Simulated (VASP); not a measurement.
Output of a VASP run:

OUTCAR:
```
 ion  position               nearest neighbor table
   1  0.750  0.250  0.750-   5 2.04   6 2.04   4 3.33   2 3.33   3 3.33   3 3.33   4 3.33   2 3.33
                             3 3.33   3 3.33   2 3.33   4 3.33   4 3.33   2 3.33
   2  0.250  0.750  0.750-   5 2.04   6 2.04   4 3.33   1 3.33   3 3.33   3 3.33   4 3.33   1 3.33
                             4 3.33   4 3.33   1 3.33   3 3.33   3 3.33   1 3.33
   3  0.750  0.750  0.250-   5 2.04   6 2.04   4 3.33   1 3.33   2 3.33   1 3.33   2 3.33   1 3.33
                             4 3.33   1 3.33   2 3.33   4 3.33   2 3.33   4 3.33
   4  0.250  0.250  0.250-   5 2.04   6 2.04   3 3.33   1 3.33   2 3.33   1 3.33   2 3.33   2 3.33
                             3 3.33   2 3.33   1 3.33   3 3.33   1 3.33   3 3.33
   5  0.000  0.000  0.000-   1 2.04   2 2.04   3 2.04   4 2.04
   6  0.500  0.500  0.500-   1 2.04   2 2.04   3 2.04   4 2.04
  LATTYP: Found a simple cubic cell.
 ALAT       =     4.7055778966
 Subroutine PRICEL returns:
 Original cell was already a primitive cell.
 Subroutine GETGRP returns: Found 48 space group operations
The static configuration has the point symmetry T_d .
 The point group associated with its full space group is O_h .
The dynamic configuration has the point symmetry T_d .
 Subroutine INISYM returns: Found 48 space group operations
 Subroutine IBZKPT returns following result:
 Found     20 irreducible k-points:

 Following reciprocal coordinates:
            Coordinates               Weight
  0.000000  0.000000  0.000000      1.000000
  0.166667  0.000000  0.000000      6.000000
  0.333333  0.000000  0.000000      6.000000
  0.500000  0.000000  0.000000      3.000000
  0.166667  0.166667  0.000000     12.000000
  0.333333  0.166667  0.000000     24.000000
  0.500000  0.166667  0.000000     12.000000
  0.333333  0.333333  0.000000     12.000000
  0.500000  0.333333  0.000000     12.000000
  0.500000  0.500000  0.000000      3.000000
  0.166667  0.166667  0.166667      8.000000
  0.333333  0.166667  0.166667     24.000000
  0.500000  0.166667  0.166667     12.000000
  0.333333  0.333333  0.166667     24.000000
  0.500000  0.333333  0.166667     24.000000
  0.500000  0.500000  0.166667      6.000000
  0.333333  0.333333  0.333333      8.000000
  0.500000  0.333333  0.333333     12.000000
  0.500000  0.500000  0.333333      6.000000
  0.500000  0.500000  0.500000      1.000000
   k-points           NKPTS =     20   k-points in BZ     NKDIM =     20   number of bands    NBANDS=     33
   number of dos      NEDOS =    301   number of ions     NIONS =      6
   total plane-waves  NPLWV =  46656
   dimension x,y,z NGX =    36 NGY =   36 NGZ =   36
   dimension x,y,z NGXF=    72 NGYF=   72 NGZF=   72
   ions per type =               4   2
   PREC   = accura    normal or accurate (medium, high low for compatibility)
   ISTART =      0    job   : 0-new  1-cont  2-samecut
   ICHARG =      2    charge: 1-file 2-atom 10-const
   ISPIN  =      1    spin polarized calculation?
   LNONCOLLINEAR =      F non collinear calculations
   LSORBIT =      F    spin-orbit coupling
   INIWAV =      1    electr: 0-lowe 1-rand  2-diag
   ENCUT  =  520.0 eV  38.22 Ry    6.18 a.u.   8.75  8.75  8.75*2*pi/ulx,y,z
   NELM   =    100;   NELMIN=  2; NELMDL= -5     # of ELM steps
   EDIFF  = 0.1E-05   stopping-criterion for ELM
   LREAL  =      F    real-space projection
   NLSPLINE    = F    spline interpolate recip. space projectors
   LMAXMIX     =    4 max onsite mixed and CHGCAR
   VOSKOWN=      0    Vosko Wilk Nusair interpolation
   EDIFFG = -.2E-01   stopping-criterion for IOM
   NSW    =     60    number of steps for IOM
   NBLOCK =      1;   KBLOCK =     60    inner block; outer block
   IBRION =      2    ionic relax: 0-MD 1-quasi-New 2-CG
   NFREE  =      1    steps in history (QN), initial steepest desc. (CG)
   ISIF   =      3    stress and relaxation
   ISYM   =      2    0-nonsym 1-usesym 2-fastsym
   TEIN   =    0.0    initial temperature
   TEBEG  =    0.0;   TEEND  =   0.0 temperature during run
   SMASS  =  -3.00    Nose mass-parameter (am)
   PSTRESS=    0.0 pullay stress
   NELECT =      56.0000    total number of electrons
   EFERMI =   0.00;   METHOD = LEGACY
   ISMEAR =     1;   SIGMA  =   0.10  broadening in eV -4-tet -1-fermi 0-gaus
   IALGO  =     38    algorithm
...
```

OSZICAR:
```
       N       E                     dE             d eps       ncg     rms          rms(c)
DAV:   1     0.390687846262E+03    0.39069E+03   -0.28992E+04  1320   0.164E+03
DAV:   2    -0.477387762195E+01   -0.39546E+03   -0.38307E+03  1451   0.367E+02
DAV:   3    -0.275750131207E+02   -0.22801E+02   -0.22519E+02  1530   0.868E+01
DAV:   4    -0.278628938752E+02   -0.28788E+00   -0.28748E+00  1377   0.104E+01
DAV:   5    -0.278658416778E+02   -0.29478E-02   -0.29468E-02  1572   0.101E+00    0.219E+01
DAV:   6    -0.242540340092E+02    0.36118E+01   -0.23059E+01  1611   0.372E+01    0.130E+01
DAV:   7    -0.240008834209E+02    0.25315E+00   -0.21493E+00  1458   0.121E+01    0.934E+00
DAV:   8    -0.240937507759E+02   -0.92867E-01   -0.14852E+00  1414   0.648E+00    0.402E+00
DAV:   9    -0.239692872748E+02    0.12446E+00   -0.38410E-01  1686   0.393E+00    0.934E-01
DAV:  10    -0.239674984164E+02    0.17889E-02   -0.43174E-02  1348   0.116E+00    0.154E-01
DAV:  11    -0.239675639643E+02   -0.65548E-04   -0.50770E-04  1545   0.138E-01    0.127E-01
DAV:  12    -0.239675614522E+02    0.25121E-05   -0.69107E-05  1391   0.619E-02    0.447E-02
DAV:  13    -0.239675421689E+02    0.19283E-04   -0.98868E-05  1737   0.725E-02    0.924E-03
DAV:  14    -0.239675425971E+02   -0.42814E-06   -0.82901E-06  1284   0.187E-02
   1 F= -.23967543E+02 E0= -.23967680E+02  d E =-.239675E+02
```

File OUTCAR:
```
------------------------ aborting loop because EDIFF is reached ----------------------------------------
  FORCE on cell =-STRESS in cart. coord.  units (eV):
  Direction    XX          YY          ZZ          XY          YZ          ZX
  --------------------------------------------------------------------------------------
  Total       -0.0956398     -0.0956398     -0.0956398      0.0000000      0.0000000      0.0000000
  in kB       -1.4706539     -1.4706539     -1.4706539      0.0000000      0.0000000      0.0000000
  external PRESSURE =      -1.4706539 kB  Pullay stress =       0.0000000 kB
  volume of cell :      104.19
      direct lattice vectors                 reciprocal lattice vectors
     4.705577897  0.000000000  0.000000000     0.212513749  0.000000000  0.000000000
     0.000000000  4.705577897  0.000000000     0.000000000  0.212513749  0.000000000
     0.000000000  0.000000000  4.705577897     0.000000000  0.000000000  0.212513749
  FREE ENERGIE OF THE ION-ELECTRON SYSTEM (eV)
  ---------------------------------------------------
  free  energy   TOTEN  =       -23.9675425971 eV

  energy  without entropy=      -23.9679549023  energy(sigma->0) =      -23.96768003

 reached required accuracy - stopping structural energy minimisation
```
(Selected blocks of OUTCAR.)

File POSCAR:
```
Ag2O
1
    4.7055778966    -0.0000000000     0.0000000000
   -0.0000000000     4.7055778966    -0.0000000000
    0.0000000000    -0.0000000000     4.7055778966
Ag O
4 2
Direct
  0.7500000000   0.2500000000   0.7500000000
  0.2500000000   0.7500000000   0.7500000000
  0.7500000000   0.7500000000   0.2500000000
  0.2500000000   0.2500000000   0.2500000000
  0.0000000000   0.0000000000   0.0000000000
  0.5000000000   0.5000000000   0.5000000000
```

Q: Write an INCAR and KPOINTS that could have produced this output.

A: One answer among several that fit: the input of the run itself, PBEsol GGA, plane waves, VASP's PBE PAW potentials (set 64).

KPOINTS:
```
Automatic mesh
0
Gamma
6 6 6
0 0 0
```

INCAR:
```
SYSTEM = Ag2O
PREC = Accurate
ENCUT = 520
EDIFF = 1E-6
NELM = 100
ALGO = Normal
LREAL = .FALSE.
LASPH = .TRUE.
ISMEAR = 1
SIGMA = 0.1
GGA = PS
LMAXMIX = 4
LWAVE = .FALSE.
LCHARG = .FALSE.
IBRION = 2
ISIF = 3
NSW = 60
EDIFFG = -0.02
```

POTCAR, in this order: Ag O (PBE.64 set). Program: vasp_std.

The compound is Ag2O in the cuprite structure. It was relaxed first. The start is the result of an earlier pass.
